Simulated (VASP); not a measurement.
Level of theory: PBEsol GGA, VASP's PBE PAW potentials (set 64) (plane waves; VASP 6.6.1).

The input files of a VASP run:

**POSCAR**
```
CuAu
1
    2.8000000000     0.0000000000     0.0000000000
    0.0000000000     2.8000000000     0.0000000000
    0.0000000000     0.0000000000     3.6700000000
Cu Au
1 1
Direct
  0.0000000000   0.0000000000   0.0000000000
  0.5000000000   0.5000000000   0.5000000000
```

### INCAR
```
ALGO=Normal
EDIFF=1E-6
EDIFFG=-0.01
ENCUT=520
GGA=PS
IBRION=2
ISIF=3
ISMEAR=1
LASPH=.True.
LCHARG=.False.
LMAXMIX=6
LREAL=.False.
LWAVE=.False.
NELM=100
NSW=60
PREC=Accurate
SIGMA=0.1
SYSTEM=CuAu
```

**KPOINTS**
```
Automatic mesh
0
Gamma
12 12 9
0 0 0
```

POTCAR, in this order: Cu Au (PBE.64 set). Program: vasp_std.

Output of the run:

**OSZICAR**
```
       N       E                     dE             d eps       ncg     rms          rms(c)
DAV:   1     0.131619340407E+03    0.13162E+03   -0.11505E+04  4336   0.212E+03
DAV:   2    -0.488433774003E+01   -0.13650E+03   -0.13055E+03  4368   0.339E+02
DAV:   3    -0.952050684917E+01   -0.46362E+01   -0.45809E+01  5133   0.730E+01
DAV:   4    -0.957074333033E+01   -0.50236E-01   -0.50218E-01  4985   0.641E+00
DAV:   5    -0.957212447293E+01   -0.13811E-02   -0.13811E-02  6198   0.116E+00    0.127E+01
DAV:   6    -0.898451720449E+01    0.58761E+00   -0.11103E+01  4343   0.991E+01    0.597E+00
DAV:   7    -0.841297898899E+01    0.57154E+00   -0.38631E+00  5356   0.103E+02    0.603E+00
DAV:   8    -0.835859745180E+01    0.54382E-01   -0.27407E-01  5999   0.133E+01    0.288E+00
DAV:   9    -0.835024559631E+01    0.83519E-02   -0.24768E-02  6511   0.387E+00    0.181E-01
DAV:  10    -0.834962582841E+01    0.61977E-03   -0.50490E-03  6181   0.113E+00    0.129E-01
DAV:  11    -0.834957363190E+01    0.52197E-04   -0.36377E-04  6345   0.569E-01    0.440E-02
DAV:  12    -0.834956310008E+01    0.10532E-04   -0.48476E-05  6369   0.247E-01    0.103E-02
DAV:  13    -0.834956251743E+01    0.58265E-06   -0.14094E-06  3360   0.122E-02
   1 F= -.83495625E+01 E0= -.83492076E+01  d E =-.834956E+01
       N       E                     dE             d eps       ncg     rms          rms(c)
DAV:   1    -0.858394629716E+01   -0.23438E+00   -0.35598E+00  4312   0.390E+01    0.380E+00
DAV:   2    -0.847018125747E+01    0.11377E+00   -0.19808E+00  4260   0.441E+01    0.240E+00
DAV:   3    -0.835890185901E+01    0.11128E+00   -0.72135E-01  4707   0.383E+01    0.134E+00
DAV:   4    -0.835105045643E+01    0.78514E-02   -0.35771E-02  6061   0.515E+00    0.655E-01
DAV:   5    -0.834921544136E+01    0.18350E-02   -0.46771E-03  6398   0.177E+00    0.101E-01
DAV:   6    -0.834909869278E+01    0.11675E-03   -0.70769E-04  6206   0.453E-01    0.249E-02
DAV:   7    -0.834910182776E+01   -0.31350E-05   -0.25628E-05  6394   0.148E-01    0.135E-02
DAV:   8    -0.834909978642E+01    0.20413E-05   -0.33703E-06  3964   0.742E-02    0.902E-04
DAV:   9    -0.834909977330E+01    0.13116E-07   -0.40256E-07  2394   0.944E-03
   2 F= -.83490998E+01 E0= -.83486960E+01  d E =0.462744E-03
       N       E                     dE             d eps       ncg     rms          rms(c)
DAV:   1    -0.841419038978E+01   -0.65091E-01   -0.98534E-01  4328   0.210E+01    0.187E+00
DAV:   2    -0.837536367098E+01    0.38827E-01   -0.42489E-01  4238   0.210E+01    0.111E+00
DAV:   3    -0.835738311138E+01    0.17981E-01   -0.18790E-01  4595   0.154E+01    0.934E-01
DAV:   4    -0.835259631178E+01    0.47868E-02   -0.11510E-02  5372   0.404E+00    0.421E-01
DAV:   5    -0.835176763741E+01    0.82867E-03   -0.24316E-03  5891   0.169E+00    0.621E-02
DAV:   6    -0.835174888796E+01    0.18749E-04   -0.26602E-04  6419   0.438E-01    0.942E-03
DAV:   7    -0.835174996528E+01   -0.10773E-05   -0.37571E-06  4682   0.183E-02    0.406E-03
DAV:   8    -0.835174992548E+01    0.39797E-07   -0.13312E-07  2345   0.114E-02
   3 F= -.83517499E+01 E0= -.83513663E+01  d E =-.218741E-02
       N       E                     dE             d eps       ncg     rms          rms(c)
DAV:   1    -0.835358010412E+01   -0.18301E-02   -0.69566E-02  4641   0.254E+00    0.237E-01
DAV:   2    -0.835274771010E+01    0.83239E-03   -0.12528E-03  6237   0.998E-01    0.150E-01
DAV:   3    -0.835252082421E+01    0.22689E-03   -0.14437E-03  5101   0.139E+00    0.127E-01
DAV:   4    -0.835229679051E+01    0.22403E-03   -0.70230E-04  5478   0.932E-01    0.203E-02
DAV:   5    -0.835229849845E+01   -0.17079E-05   -0.26892E-05  4433   0.544E-02    0.117E-02
DAV:   6    -0.835229833658E+01    0.16187E-06   -0.17606E-06  3258   0.397E-02
   4 F= -.83522983E+01 E0= -.83519783E+01  d E =-.548411E-03
       N       E                     dE             d eps       ncg     rms          rms(c)
DAV:   1    -0.836575935229E+01   -0.13461E-01   -0.62869E-01  4641   0.762E+00    0.717E-01
DAV:   2    -0.835804040201E+01    0.77190E-02   -0.10697E-02  6198   0.285E+00    0.438E-01
DAV:   3    -0.835572647519E+01    0.23139E-02   -0.12579E-02  5113   0.403E+00    0.361E-01
DAV:   4    -0.835391958862E+01    0.18069E-02   -0.61529E-03  5470   0.282E+00    0.583E-02
DAV:   5    -0.835393570809E+01   -0.16119E-04   -0.23613E-04  4425   0.159E-01    0.357E-02
DAV:   6    -0.835393500648E+01    0.70161E-06   -0.18911E-05  6178   0.120E-01    0.807E-03
DAV:   7    -0.835393426231E+01    0.74417E-06   -0.32878E-06  3295   0.668E-02
   5 F= -.83539343E+01 E0= -.83537336E+01  d E =-.218434E-02
       N       E                     dE             d eps       ncg     rms          rms(c)
DAV:   1    -0.840314161488E+01   -0.49207E-01   -0.25394E+00  4613   0.153E+01    0.144E+00
DAV:   2    -0.837150733474E+01    0.31634E-01   -0.38931E-02  6115   0.513E+00    0.855E-01
DAV:   3    -0.836056534067E+01    0.10942E-01   -0.43698E-02  5292   0.730E+00    0.622E-01
DAV:   4    -0.835516620928E+01    0.53991E-02   -0.21385E-02  5362   0.544E+00    0.113E-01
DAV:   5    -0.835521856433E+01   -0.52355E-04   -0.79212E-04  4523   0.289E-01    0.711E-02
DAV:   6    -0.835521634880E+01    0.22155E-05   -0.75362E-05  6271   0.227E-01    0.152E-02
DAV:   7    -0.835521330300E+01    0.30458E-05   -0.14680E-05  6117   0.127E-01    0.434E-03
DAV:   8    -0.835521332733E+01   -0.24325E-07   -0.32987E-07  2408   0.101E-02
   6 F= -.83552133E+01 E0= -.83551355E+01  d E =-.346340E-02
```

File OUTCAR:
```
------------------------ aborting loop because EDIFF is reached ----------------------------------------
  FORCE on cell =-STRESS in cart. coord.  units (eV):
  Direction    XX          YY          ZZ          XY          YZ          ZX
  --------------------------------------------------------------------------------------
  Total        0.0084753      0.0084753      0.0137430      0.0000000      0.0000000      0.0000000
  in kB        0.4777618      0.4777618      0.7747047      0.0000000      0.0000000      0.0000000
  external PRESSURE =       0.5767428 kB  Pullay stress =       0.0000000 kB
  volume of cell :       28.42
      direct lattice vectors                 reciprocal lattice vectors
     2.830076064  0.000000000  0.000000000     0.353347393  0.000000000  0.000000000
     0.000000000  2.830076064  0.000000000    -0.000000000  0.353347393  0.000000000
    -0.000000000 -0.000000000  3.548616738    -0.000000000  0.000000000  0.281799945
 POSITION                                       TOTAL-FORCE (eV/Angst)
 -----------------------------------------------------------------------------------
      0.00000      0.00000      0.00000        -0.000000      0.000000      0.000000
      1.41504      1.41504      1.77431         0.000000     -0.000000      0.000000
 -----------------------------------------------------------------------------------
    total drift:                                0.000000      0.000000     -0.000000
  FREE ENERGIE OF THE ION-ELECTRON SYSTEM (eV)
  ---------------------------------------------------
  free  energy   TOTEN  =        -8.3552133273 eV

  energy  without entropy=       -8.3549798842  energy(sigma->0) =       -8.35513551

 reached required accuracy - stopping structural energy minimisation
```
(Selected blocks of OUTCAR.)

File CONTCAR:
```
CuAu
   1.00000000000000
     2.8300760637747771    0.0000000000000000    0.0000000000000000
     0.0000000000000000    2.8300760637747771    0.0000000000000000
    -0.0000000000000000   -0.0000000000000002    3.5486167376176239
  Cu              Au
     1     1
Direct
     0.0000000000000000    0.0000000000000000    0.0000000000000000
     0.5000000000000000    0.5000000000000000    0.5000000000000000
```

### OUTCAR
```
 val. band max:        8.7974555037   @ k =   0.5000   0.2500   0.0000

 cond. band min:       8.8192474006   @ k =   0.3333   0.2500   0.4444


 Fermi energy:         8.8089040641

 k-point     1 :       0.0000    0.0000    0.0000
  band No.  band energies     occupation
      1      -1.1368      2.00000
      2       2.2035      2.00000
      3       2.3287      2.00000
      4       4.7014      2.00000
      5       4.7014      2.00000
      6       5.6967      2.00000
      7       6.0910      2.00000
      8       6.7759      2.00000
      9       7.1857      2.00000
     10       7.4078      2.00000
     11       7.4078      2.00000
     12      11.5865      0.00000
     13      17.9619      0.00000
     14      18.4090      0.00000
     15      18.4090      0.00000

 k-point     2 :       0.0833    0.0000    0.0000
  band No.  band energies     occupation
      1      -0.9771      2.00000
      2       2.2819      2.00000
      3       2.4185      2.00000
      4       4.6185      2.00000
      5       4.7409      2.00000
      6       5.6347      2.00000
      7       6.1141      2.00000
      8       6.7621      2.00000
      9       7.1066      2.00000
     10       7.1797      2.00000
     11       7.3701      2.00000
     12      12.0260      0.00000
     13      17.0213      0.00000
     14      18.3637      0.00000
     15      18.6925      0.00000

 k-point     3 :       0.1667    0.0000    0.0000
  band No.  band energies     occupation
      1      -0.5172      2.00000
      2       2.4510      2.00000
      3       2.7300      2.00000
      4       4.3843      2.00000
      5       4.8554      2.00000
      6       5.4596      2.00000
      7       6.1552      2.00000
      8       6.7254      2.00000
      9       6.7477      2.00000
     10       6.9150      2.00000
     11       7.2603      2.00000
     12      13.1094      0.00000
     13      15.0513      0.00000
     14      18.3485      0.00000
     15      19.4934      0.00000
...
```

Unless said otherwise, spin-orbit coupling is left out, though it shifts the bands of the heavy elements here.

The compound is CuAu in the L1_0 structure. This run relaxes it. It is a metal: the "val. band max" and "cond. band min" in the log are only the mesh's levels nearest the Fermi energy, not the edges of a gap. Symmetry was kept, so distortions that lower it aren't found.
